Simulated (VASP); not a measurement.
Relaxed, unreconstructed slabs of ZrC (rock salt). Method: PBE GGA, VASP's PBE PAW potentials (set 64) (plane waves; VASP).

Slab and bulk use different k-meshes, so the surface energy is good to a few per cent at best.

### Question
Order the faces (110) [12 atoms], (100) [12 atoms] by surface energy, lowest first.

### Answer
(100) [12 atoms] (1.58 J/m²), (110) [12 atoms] (3.21 J/m²)

### Question
And what are their work functions?

### Answer
(110) [12 atoms] 3.22 eV, (100) [12 atoms] 4.00 eV.

Runs of the series that failed, ran out of time, didn't relax or are held back are left out, and each face is given by its thickest slab.

The cell is a thin slab with vacuum, built from ZrC (rock salt).
